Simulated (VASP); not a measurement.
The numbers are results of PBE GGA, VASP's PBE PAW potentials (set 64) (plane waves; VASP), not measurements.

The input files of a VASP run:

INCAR:
```
# general
SYSTEM   =  CdTe, (111) planes slid
PREC     =  Normal
ENCUT    =  400   # plane-wave cut-off (eV)
LREAL    =  Auto
LASPH    =  .TRUE.   # aspherical one-centre terms
SYMPREC  =  1E-4

# electronic loop
EDIFF    =  1E-6   # SCF stop (eV)
NELM     =  100
NELMIN   =  4
ALGO     =  Normal   # blocked Davidson
LMAXMIX  =  4   # l cut-off of mixed one-centre charges

# smearing
ISMEAR   =  0   # Gaussian
SIGMA    =  0.05   # width (eV)

# functional
GGA      =  PE

# output
LWAVE    =  .FALSE.
LCHARG   =  .FALSE.
LORBIT   =  11   # lm-projected
LVHAR    =  .TRUE.
```

**KPOINTS**
```
Automatic mesh
0
Gamma
6 6 1
0 0 0
```

File POSCAR:
```
CdTe, (111) planes slid
1.0
  4.5820520000   0.0000000000   0.0000000000
 -2.2910260000   3.9681730000   0.0000000000
 -0.2863780000  -0.1653410000  22.4473780000
Cd Te
6 6
Direct
  0.0000080000   0.0000040000   0.0001000000
  0.6805640000   0.3402820000   0.1667670000
  0.3611190000   0.6805600000   0.3334330000
  0.0416750000   0.0208370000   0.5001000000
  0.7222310000   0.3611150000   0.6667670000
  0.4027860000   0.7013930000   0.8334330000
  0.0104250000   0.0052120000   0.1251000000
  0.6909810000   0.3454900000   0.2917670000
  0.3715360000   0.6857680000   0.4584330000
  0.0520920000   0.0260460000   0.6251000000
  0.7326470000   0.3663240000   0.7917670000
  0.4132030000   0.7066010000   0.9584330000
```

POTCAR, in this order: Cd Te (PBE.64 set). Program: vasp_std. Read from the step before: WAVECAR.

Problem. What will the output report for the number of irreducible k-points (NKPTS), largest plane-wave count, number of space-group operations, FFT grid (NGX, NGY, NGZ)?

Solution. 
The number of irreducible k-points (NKPTS) comes out as 13 and the largest plane-wave count is 7460. The number of space-group operations is 2 and the FFT grid (NGX, NGY, NGZ) is 24 × 24 × 112.

The cell is a supercell, built from CdTe (zinc blende).
